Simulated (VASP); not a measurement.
All values below come from PBE GGA, VASP's PBE PAW potentials (set 64) (plane waves; VASP).

The input files of a VASP run:

POSCAR:
```
Zn36NO35
1
    4.9323206973    -8.5430314063     0.0000000000
    4.9323206973     8.5430314063     0.0000000000
    0.0000000000     0.0000000000    10.5847754337
Zn O N
36 35 1
Direct
  0.2222220000   0.1111110000   0.2500000000
  0.1111110000   0.2222220000   0.0000000000
  0.2222220000   0.1111110000   0.7500000000
  0.1111110000   0.2222220000   0.5000000000
  0.2222220000   0.4444440000   0.2500000000
  0.1111110000   0.5555560000   0.0000000000
  0.2222220000   0.4444440000   0.7500000000
  0.1111110000   0.5555560000   0.5000000000
  0.2222220000   0.7777780000   0.2500000000
  0.1111110000   0.8888890000   0.0000000000
  0.2222220000   0.7777780000   0.7500000000
  0.1111110000   0.8888890000   0.5000000000
  0.5555560000   0.1111110000   0.2500000000
  0.4444440000   0.2222220000   0.0000000000
  0.5555560000   0.1111110000   0.7500000000
  0.4399390000   0.2204020000   0.5044640000
  0.5571130000   0.4459570000   0.2461390000
  0.4444440000   0.5555560000   0.0000000000
  0.5555560000   0.4444440000   0.7500000000
  0.4409530000   0.5487960000   0.4999970000
  0.5555560000   0.7777780000   0.2500000000
  0.4444440000   0.8888890000   0.0000000000
  0.5555560000   0.7777780000   0.7500000000
  0.4444440000   0.8888890000   0.5000000000
  0.8888890000   0.1111110000   0.2500000000
  0.7777780000   0.2222220000   0.0000000000
  0.8888890000   0.1111110000   0.7500000000
  0.7777780000   0.2222220000   0.5000000000
  0.8888890000   0.4444440000   0.2500000000
  0.7777780000   0.5555560000   0.0000000000
  0.8888890000   0.4444440000   0.7500000000
  0.7833130000   0.5577550000   0.5017250000
  0.8888890000   0.7777780000   0.2500000000
  0.7777780000   0.8888890000   0.0000000000
  0.8888890000   0.7777780000   0.7500000000
  0.7777780000   0.8888890000   0.5000000000
  0.2222220000   0.1111110000   0.4410000000
  0.1111110000   0.2222220000   0.1910000000
  0.2222220000   0.1111110000   0.9410000000
  0.1111110000   0.2222220000   0.6910000000
  0.2222220000   0.4444440000   0.4410000000
  0.1111110000   0.5555560000   0.1910000000
  0.2222220000   0.4444440000   0.9410000000
  0.1111110000   0.5555560000   0.6910000000
  0.2222220000   0.7777780000   0.4410000000
  0.1111110000   0.8888890000   0.1910000000
  0.2222220000   0.7777780000   0.9410000000
  0.1111110000   0.8888890000   0.6910000000
  0.5555560000   0.1111110000   0.4410000000
  0.4444440000   0.2222220000   0.1910000000
  0.5555560000   0.1111110000   0.9410000000
  0.4444440000   0.2222220000   0.6910000000
  0.4444440000   0.5555560000   0.1910000000
  0.5555560000   0.4444440000   0.9410000000
  0.4444440000   0.5555560000   0.6910000000
  0.5555560000   0.7777780000   0.4410000000
  0.4444440000   0.8888890000   0.1910000000
  0.5555560000   0.7777780000   0.9410000000
  0.4444440000   0.8888890000   0.6910000000
  0.8888890000   0.1111110000   0.4410000000
  0.7777780000   0.2222220000   0.1910000000
  0.8888890000   0.1111110000   0.9410000000
  0.7777780000   0.2222220000   0.6910000000
  0.8888890000   0.4444440000   0.4410000000
  0.7777780000   0.5555560000   0.1910000000
  0.8888890000   0.4444440000   0.9410000000
  0.7777780000   0.5555560000   0.6910000000
  0.8888890000   0.7777780000   0.4410000000
  0.7777780000   0.8888890000   0.1910000000
  0.8888890000   0.7777780000   0.9410000000
  0.7777780000   0.8888890000   0.6910000000
  0.5579820000   0.4449110000   0.4448910000
```

KPOINTS:
```
Automatic mesh
0
Gamma
1 1 1
0 0 0
```

INCAR:
```
# general
SYSTEM  = Zn36NO35
PREC    = Normal
ENCUT   = 400
LREAL   = Auto
LASPH   = .TRUE.   # aspherical one-centre terms
ISYM    = 0
NELECT  = 648.0

# electronic loop
EDIFF   = 1E-5   # SCF stop (eV)
NELM    = 100
NELMIN  = 4
ALGO    = Fast
LMAXMIX = 4   # l cut-off of mixed one-centre charges

# smearing
ISMEAR  = 0
SIGMA   = 0.05

# functional
GGA     = PE   # PBE

# ions
IBRION  = 2   # conjugate gradients
NSW     = 60
ISIF    = 2   # forces and stress, cell fixed
EDIFFG  = -0.03   # ionic stop

# output
LWAVE   = .TRUE.
LCHARG  = .FALSE.
```

POTCAR, in this order: Zn O N (PBE.64 set). Program: vasp_gam.

Output

OSZICAR:
```
...
RMM:   2    -0.317454178403E+03   -0.65961E-01   -0.73297E-01   776   0.181E+00    0.808E-01
RMM:   3    -0.317458338543E+03   -0.41601E-02   -0.95949E-02   776   0.653E-01    0.411E-01
RMM:   4    -0.317458362227E+03   -0.23685E-04   -0.17033E-02   816   0.284E-01    0.261E-01
RMM:   5    -0.317458022796E+03    0.33943E-03   -0.32778E-03   778   0.126E-01    0.105E-01
RMM:   6    -0.317458072921E+03   -0.50124E-04   -0.10889E-03   779   0.510E-02    0.410E-02
RMM:   7    -0.317458065346E+03    0.75747E-05   -0.18590E-04   698   0.248E-02    0.182E-02
RMM:   8    -0.317458066925E+03   -0.15791E-05   -0.47676E-05   563   0.926E-03
   3 F= -.31745807E+03 E0= -.31745775E+03  d E =-.467893E+00
       N       E                     dE             d eps       ncg     rms          rms(c)
DAV:   1    -0.317458009792E+03    0.55554E-04   -0.23724E-01   856   0.846E-01    0.878E-02
RMM:   2    -0.317458360883E+03   -0.35109E-03   -0.41668E-03   776   0.134E-01    0.623E-02
RMM:   3    -0.317458372740E+03   -0.11857E-04   -0.50923E-04   770   0.468E-02    0.315E-02
RMM:   4    -0.317458365659E+03    0.70805E-05   -0.79567E-05   666   0.188E-02
   4 F= -.31745837E+03 E0= -.31745783E+03  d E =-.468192E+00
       N       E                     dE             d eps       ncg     rms          rms(c)
DAV:   1    -0.317461890816E+03   -0.35181E-02   -0.10949E+01   800   0.620E+00    0.595E-01
RMM:   2    -0.317479682541E+03   -0.17792E-01   -0.20004E-01   776   0.946E-01    0.480E-01
RMM:   3    -0.317480651906E+03   -0.96936E-03   -0.25036E-02   776   0.339E-01    0.253E-01
RMM:   4    -0.317480338640E+03    0.31327E-03   -0.30986E-03   781   0.131E-01    0.188E-01
RMM:   5    -0.317480149350E+03    0.18929E-03   -0.10739E-03   776   0.728E-02    0.694E-02
RMM:   6    -0.317480165784E+03   -0.16433E-04   -0.36670E-04   780   0.322E-02    0.372E-02
RMM:   7    -0.317480153332E+03    0.12451E-04   -0.73281E-05   641   0.181E-02    0.139E-02
RMM:   8    -0.317480156624E+03   -0.32913E-05   -0.30830E-05   531   0.798E-03
   5 F= -.31748016E+03 E0= -.31747982E+03  d E =-.217910E-01
       N       E                     dE             d eps       ncg     rms          rms(c)
DAV:   1    -0.317480047683E+03    0.10565E-03   -0.43626E-01   864   0.124E+00    0.119E-01
RMM:   2    -0.317480745668E+03   -0.69798E-03   -0.78305E-03   776   0.186E-01    0.958E-02
RMM:   3    -0.317480783897E+03   -0.38229E-04   -0.98073E-04   776   0.665E-02    0.502E-02
RMM:   4    -0.317480771948E+03    0.11949E-04   -0.11717E-04   732   0.244E-02    0.370E-02
RMM:   5    -0.317480765500E+03    0.64481E-05   -0.43397E-05   569   0.142E-02
   6 F= -.31748077E+03 E0= -.31748046E+03  d E =-.223998E-01
       N       E                     dE             d eps       ncg     rms          rms(c)
DAV:   1    -0.317480669399E+03    0.10255E-03   -0.24873E+00   816   0.297E+00    0.291E-01
RMM:   2    -0.317485925451E+03   -0.52561E-02   -0.57720E-02   776   0.491E-01    0.191E-01
RMM:   3    -0.317486259158E+03   -0.33371E-03   -0.75784E-03   776   0.184E-01    0.974E-02
RMM:   4    -0.317486214699E+03    0.44458E-04   -0.79575E-04   777   0.646E-02    0.715E-02
RMM:   5    -0.317486168515E+03    0.46184E-04   -0.22650E-04   762   0.342E-02    0.309E-02
RMM:   6    -0.317486172121E+03   -0.36062E-05   -0.84226E-05   682   0.156E-02
   7 F= -.31748617E+03 E0= -.31748563E+03  d E =-.540662E-02
       N       E                     dE             d eps       ncg     rms          rms(c)
DAV:   1    -0.317483135532E+03    0.30330E-02   -0.19334E+00   816   0.262E+00    0.257E-01
RMM:   2    -0.317487302648E+03   -0.41671E-02   -0.45681E-02   776   0.435E-01    0.173E-01
RMM:   3    -0.317487564029E+03   -0.26138E-03   -0.59773E-03   776   0.164E-01    0.895E-02
RMM:   4    -0.317487527913E+03    0.36116E-04   -0.64060E-04   778   0.579E-02    0.658E-02
RMM:   5    -0.317487490792E+03    0.37121E-04   -0.18476E-04   745   0.306E-02    0.286E-02
RMM:   6    -0.317487494221E+03   -0.34283E-05   -0.71027E-05   657   0.141E-02
   8 F= -.31748749E+03 E0= -.31748662E+03  d E =-.672872E-02
       N       E                     dE             d eps       ncg     rms          rms(c)
DAV:   1    -0.317487242352E+03    0.24844E-03   -0.29468E+00   840   0.322E+00    0.227E-01
RMM:   2    -0.317491027049E+03   -0.37847E-02   -0.41889E-02   776   0.419E-01    0.136E-01
RMM:   3    -0.317491214195E+03   -0.18715E-03   -0.51305E-03   776   0.152E-01    0.803E-02
RMM:   4    -0.317491182599E+03    0.31595E-04   -0.64041E-04   781   0.568E-02    0.519E-02
RMM:   5    -0.317491158960E+03    0.23640E-04   -0.17878E-04   749   0.291E-02    0.177E-02
RMM:   6    -0.317491163345E+03   -0.43856E-05   -0.60884E-05   622   0.131E-02
   9 F= -.31749116E+03 E0= -.31749057E+03  d E =-.366912E-02
       N       E                     dE             d eps       ncg     rms          rms(c)
DAV:   1    -0.317486752550E+03    0.44064E-02   -0.37962E+00   832   0.366E+00    0.259E-01
RMM:   2    -0.317491634297E+03   -0.48817E-02   -0.54136E-02   776   0.478E-01    0.155E-01
RMM:   3    -0.317491877230E+03   -0.24293E-03   -0.66709E-03   776   0.174E-01    0.920E-02
RMM:   4    -0.317491835512E+03    0.41718E-04   -0.84252E-04   782   0.653E-02    0.595E-02
RMM:   5    -0.317491803334E+03    0.32178E-04   -0.23473E-04   768   0.336E-02    0.202E-02
RMM:   6    -0.317491808749E+03   -0.54151E-05   -0.79038E-05   663   0.152E-02
  10 F= -.31749181E+03 E0= -.31749144E+03  d E =-.431453E-02
       N       E                     dE             d eps       ncg     rms          rms(c)
DAV:   1    -0.317491572100E+03    0.23123E-03   -0.34395E-01   864   0.110E+00    0.764E-02
RMM:   2    -0.317491991061E+03   -0.41896E-03   -0.46595E-03   776   0.141E-01    0.451E-02
RMM:   3    -0.317492011516E+03   -0.20456E-04   -0.57331E-04   774   0.507E-02    0.255E-02
RMM:   4    -0.317492007662E+03    0.38548E-05   -0.66482E-05   667   0.181E-02
  11 F= -.31749201E+03 E0= -.31749159E+03  d E =-.451344E-02
       N       E                     dE             d eps       ncg     rms          rms(c)
DAV:   1    -0.317490433193E+03    0.15783E-02   -0.28557E+00   816   0.317E+00    0.236E-01
RMM:   2    -0.317494180080E+03   -0.37469E-02   -0.40733E-02   776   0.414E-01    0.166E-01
RMM:   3    -0.317494379952E+03   -0.19987E-03   -0.49452E-03   776   0.148E-01    0.878E-02
RMM:   4    -0.317494348470E+03    0.31482E-04   -0.52094E-04   776   0.517E-02    0.627E-02
RMM:   5    -0.317494325924E+03    0.22546E-04   -0.16704E-04   759   0.282E-02    0.209E-02
RMM:   6    -0.317494329537E+03   -0.36126E-05   -0.42610E-05   568   0.127E-02
  12 F= -.31749433E+03 E0= -.31749401E+03  d E =-.232188E-02
       N       E                     dE             d eps       ncg     rms          rms(c)
DAV:   1    -0.317493977628E+03    0.34830E-03   -0.29507E-01   864   0.102E+00    0.773E-02
RMM:   2    -0.317494380075E+03   -0.40245E-03   -0.43682E-03   776   0.135E-01    0.550E-02
RMM:   3    -0.317494400961E+03   -0.20886E-04   -0.53032E-04   776   0.486E-02    0.303E-02
RMM:   4    -0.317494397637E+03    0.33242E-05   -0.61735E-05   662   0.180E-02
  13 F= -.31749440E+03 E0= -.31749411E+03  d E =-.238998E-02
       N       E                     dE             d eps       ncg     rms          rms(c)
DAV:   1    -0.317493603418E+03    0.79754E-03   -0.14384E+00   832   0.226E+00    0.163E-01
RMM:   2    -0.317495353590E+03   -0.17502E-02   -0.19093E-02   776   0.288E-01    0.106E-01
RMM:   3    -0.317495446279E+03   -0.92689E-04   -0.23228E-03   776   0.103E-01    0.580E-02
RMM:   4    -0.317495431640E+03    0.14639E-04   -0.27604E-04   773   0.369E-02    0.382E-02
RMM:   5    -0.317495422376E+03    0.92641E-05   -0.82306E-05   694   0.200E-02
  14 F= -.31749542E+03 E0= -.31749509E+03  d E =-.102474E-02
```

**OUTCAR**
```
------------------------ aborting loop because EDIFF is reached ----------------------------------------
  FORCE on cell =-STRESS in cart. coord.  units (eV):
  Direction    XX          YY          ZZ          XY          YZ          ZX
  --------------------------------------------------------------------------------------
  Total      -12.7255244    -12.1654060    -16.5380655      0.0368320      0.0072474     -0.0118742
  in kB      -22.8565835    -21.8505432    -29.7043694      0.0661548      0.0130172     -0.0213275
  external PRESSURE =     -24.8038320 kB  Pullay stress =       0.0000000 kB
  volume of cell :      892.02
      direct lattice vectors                 reciprocal lattice vectors
     4.932320697 -8.543031406  0.000000000     0.101372159 -0.058527234  0.000000000
     4.932320697  8.543031406  0.000000000     0.101372159  0.058527234  0.000000000
     0.000000000  0.000000000 10.584775434     0.000000000  0.000000000  0.094475316
  FREE ENERGIE OF THE ION-ELECTRON SYSTEM (eV)
  ---------------------------------------------------
  free  energy   TOTEN  =      -317.4954223762 eV

  energy  without entropy=     -317.4947608669  energy(sigma->0) =     -317.49509162

 reached required accuracy - stopping structural energy minimisation
```
(Selected blocks of OUTCAR.)

**CONTCAR**
```
Zn36NO35
   1.00000000000000
     4.9323206972999998   -8.5430314063000008    0.0000000000000000
     4.9323206972999998    8.5430314063000008    0.0000000000000000
     0.0000000000000000    0.0000000000000000   10.5847754337000008
  Zn              O               N
    36    35     1
Direct
     0.2248205914218452    0.1125491632933990    0.2521161371746916
     0.1111966207854985    0.2222705020564716    0.0018933310024821
     0.2222183861686661    0.1113929195790093    0.7504649082626655
     0.1127113840749120    0.2229039841212575    0.4991897530283315
     0.2249234688260430    0.4456422068861479    0.2520257214104528
     0.1109802437146111    0.5551812170926249    0.0017522859845651
     0.2222866817215244    0.4441218812589097    0.7503387893723055
     0.1116503470767899    0.5557786825524330    0.5012419341905838
     0.2222269862304563    0.7777453164125261    0.2510133950077688
     0.1109877415012860    0.8890847225072585    0.0018478562710781
     0.2222162301311518    0.7777685146493952    0.7512197277775695
     0.1114627176711224    0.8887564515000348    0.5013255236533422
     0.5541826486215652    0.1123261431722351    0.2520797184551804
     0.4450289847774222    0.2233632911662064    0.9985243001948620
     0.5555608910400130    0.1111850089135259    0.7504456050877155
     0.4489838892161328    0.2308187817593579    0.4986942318755457
     0.5557932721550084    0.4443191293936750    0.2589674822777982
     0.4451256543029286    0.5550461548730244    0.9986193546399345
     0.5557321698664687    0.4443095567530170    0.7449521446190353
     0.4491762369858973    0.5510642375329208    0.4987607141427134
     0.5542320292461486    0.7750426065512226    0.2519556132713383
     0.4448748670931166    0.8890255063485973    0.0018339156356557
     0.5555835148826115    0.7774959521268319    0.7502026649756500
     0.4439131762169634    0.8883317879622853    0.5013522892290185
     0.8886561278315466    0.1109828957182611    0.2521327390861977
     0.7775876517487450    0.2222329124336418    0.0019541551946570
     0.8885965037462709    0.1109889684173866    0.7502563707623799
     0.7767274063484697    0.2233073317214460    0.4992944074524500
     0.8878612744735346    0.4458963695922351    0.2520015128146508
     0.7767598446112783    0.5550955901149830    0.9985369311909837
     0.8888827039417491    0.4442862413913334    0.7504220587841142
     0.7690896149118152    0.5510318718406115    0.4987745827877148
     0.8877584561568951    0.7753376961328560    0.2520047480354493
     0.7775646859117721    0.8886499778302350    0.0018581486417690
     0.8888186385478556    0.7778739312715433    0.7504426251172396
     0.7768122029474296    0.8866086769359575    0.4993443330156279
     0.2203422709626298    0.1084652807500172    0.4408466747454461
     0.1111564677901031    0.2222618520545401    0.1913252261738208
     0.2210885023789760    0.1106733805992016    0.9401871256648877
     0.1105442713835718    0.2219205780748135    0.6900337715076725
     0.2205485360622900    0.4449053644360494    0.4407682773639506
     0.1111959354494391    0.5553253717908431    0.1908694222830169
     0.2211990036433891    0.4437412028278690    0.9401368171986313
     0.1114259705736841    0.5558860099358303    0.6913533827838804
     0.2221511483020638    0.7775780692945212    0.4405250214629558
     0.1111124512242901    0.8891566754864859    0.1909711780147825
     0.2222983205291329    0.7778259734814434    0.9410561366941271
     0.1113230242589709    0.8888082644788554    0.6913961067233458
     0.5545650978428526    0.1081180829949700    0.4408605583802167
     0.4438113194031749    0.2209622613410786    0.1861372638409932
     0.5561688948144999    0.1105820225389820    0.9401790329234943
     0.4429322114191955    0.2193034213178679    0.6927572181814082
     0.4439588850324445    0.5560239245367130    0.1862587177079953
     0.5556648686048570    0.4444938763142945    0.9363194515185287
     0.4430805852049358    0.5566910933339596    0.6927140155400738
     0.5547762884839098    0.7794113983336267    0.4407628085620658
     0.4447697522056047    0.8889740098148871    0.1909526411335054
     0.5561833054814621    0.7788175176496414    0.9400055500783425
     0.4441279514700265    0.8886349907819608    0.6913879597888601
     0.8884852291647327    0.1107865255970499    0.4412712578729217
     0.7776007316976855    0.2223912122236136    0.1914025346211667
     0.8888143025889897    0.1110663389181187    0.9404748211121764
     0.7777862815826151    0.2220772427277596    0.6900404793831997
     0.8918219510773127    0.4453472571777945    0.4407818200874513
     0.7792421530884398    0.5563324961802889    0.1861662339024274
     0.8893597298610376    0.4437266291827097    0.9402028366784577
     0.7808189018042692    0.5570850570677948    0.6927807771657811
     0.8916928450060942    0.7794895595598643    0.4407908453756306
     0.7776155793555317    0.8885973374000448    0.1912870676418901
     0.8894219336539864    0.7790017492389613    0.9401865832267916
     0.7778326406118451    0.8890771095421846    0.6900279714990517
     0.5556208130804215    0.4442436811525057    0.4411584027376188
```

OUTCAR:
```
 val. band max:        1.4319040304   @ k =   0.0000   0.0000   0.0000

 cond. band min:       1.6497164429   @ k =   0.0000   0.0000   0.0000


 Fermi energy:         1.5439494820

 k-point     1 :       0.0000    0.0000    0.0000
  band No.  band energies     occupation
      1     -16.8859      2.00000
      2     -16.5671      2.00000
      3     -16.5428      2.00000
      4     -16.4931      2.00000
      5     -16.4724      2.00000
      6     -16.4719      2.00000
      7     -16.4358      2.00000
      8     -16.4346      2.00000
      9     -16.3800      2.00000
     10     -16.2979      2.00000
     11     -16.2925      2.00000
     12     -16.2907      2.00000
     13     -16.2901      2.00000
     14     -16.2406      2.00000
     15     -16.2394      2.00000
     16     -16.2343      2.00000
     17     -16.2328      2.00000
     18     -16.2177      2.00000
     19     -16.2169      2.00000
     20     -16.2166      2.00000
     21     -16.1824      2.00000
     22     -16.1560      2.00000
     23     -16.1528      2.00000
     24     -16.1245      2.00000
     25     -16.1026      2.00000
     26     -16.1017      2.00000
     27     -16.0997      2.00000
     28     -16.0583      2.00000
     29     -16.0572      2.00000
     30     -16.0434      2.00000
     31     -16.0430      2.00000
     32     -16.0292      2.00000
     33     -15.9916      2.00000
     34     -15.9906      2.00000
     35     -15.9829      2.00000
     36     -11.3372      2.00000
     37      -5.0314      2.00000
     38      -5.0201      2.00000
     39      -5.0198      2.00000
     40      -5.0195      2.00000
     41      -4.9990      2.00000
     42      -4.9986      2.00000
     43      -4.9921      2.00000
     44      -4.9919      2.00000
     45      -4.9810      2.00000
     46      -4.9708      2.00000
     47      -4.9702      2.00000
     48      -4.9660      2.00000
     49      -4.9032      2.00000
     50      -4.8969      2.00000
     51      -4.8967      2.00000
...
```

At this cut-off the stress carries a Pulay error, which pulls relaxed volumes low. The cell is charged, with a uniform compensating background. The supercell is sampled at Γ alone, which is coarse: total energies, pressure and levels can be off, energies of defects by several tenths of an eV.

The cell is a supercell with a defect, built from ZnO (wurtzite): N_O, charge -1. The run is not spin-polarised, so no state with unpaired spins was tried.
